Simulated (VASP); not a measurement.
VASP runs on Mg$_{2}$Ge (antifluorite) share one base input (PBE GGA, plane waves, VASP's PBE PAW potentials (set 64)) and change the settings named in each case.

**INCAR**
```
SYSTEM  =  Mg2Ge
PREC  =  Accurate; ENCUT  =  400; LREAL  =  .FALSE.
LASPH  =  .TRUE.
EDIFF  =  1E-6; NELM  =  100; ALGO  =  Normal
LMAXMIX  =  4
ISMEAR  =  0; SIGMA  =  0.05
GGA  =  PE
ISIF  =  2
LWAVE  =  .FALSE.; LCHARG  =  .FALSE.
```

### POSCAR
```
Mg2Ge
3.1914860
  0.0000000000   0.9845213170   1.0000000000
  0.9806544663   0.0000000000   1.0000000000
  0.9806544663   0.9845213170   0.0000000000
Mg Ge
2 1
Cart
  0.4903272331   0.4922606585   0.5000000000
  1.4709816994   1.4767819755   1.5000000000
  0.0135153799  -0.0000000000  -0.0000000000
```

**KPOINTS**
```
Automatic mesh
0
Gamma
6 6 6
0 0 0
```

POTCAR, in this order: Mg Ge_d (PBE.64 set). Program: vasp_std.

| change | E(σ→0) (eV/atom) | pressure (GPa) | −TS (eV) | irreducible k-points |
|---|---|---|---|---|
| base run | -2.7669 | 2.65 | -0.0004 | 46 |
| KPOINTS 1×1×1 Γ-centred mesh | 1.6552 | 12.39 | 0.0000 | 1 |
| KPOINTS 2×2×2 Γ-centred mesh | -2.0512 | 2.92 | -0.0157 | 5 |
| KPOINTS 3×3×3 Γ-centred mesh | -2.5892 | 2.56 | 0.0000 | 8 |
| KPOINTS 4×4×4 Γ-centred mesh | -2.7160 | 2.47 | -0.0016 | 18 |
| KPOINTS 7×7×7 Γ-centred mesh | (withheld) | (withheld) | 0.0000 | 64 |
| KPOINTS 12×12×12 Γ-centred mesh | (withheld) | (withheld) | (withheld) | 280 |

Q: What belongs in the gaps?

A: 
- KPOINTS 12×12×12 Γ-centred mesh, E(σ→0) (eV/atom): -2.7752
- KPOINTS 12×12×12 Γ-centred mesh, pressure (GPa): 2.72
- KPOINTS 12×12×12 Γ-centred mesh, −TS (eV): -0.0001
- KPOINTS 7×7×7 Γ-centred mesh, E(σ→0) (eV/atom): -2.7718
- KPOINTS 7×7×7 Γ-centred mesh, pressure (GPa): 2.69

Left out are runs that ran out of time, are held back, or changed the cell or the kind of run, fixed moments of cells without a moment, rows past the twelfth, gaps on odd meshes, pressures of charged cells and columns that move by less than the noise.

The compound is Mg2Ge in the antifluorite structure. The cell was not relaxed at this level, it is distorted from the ideal structure.
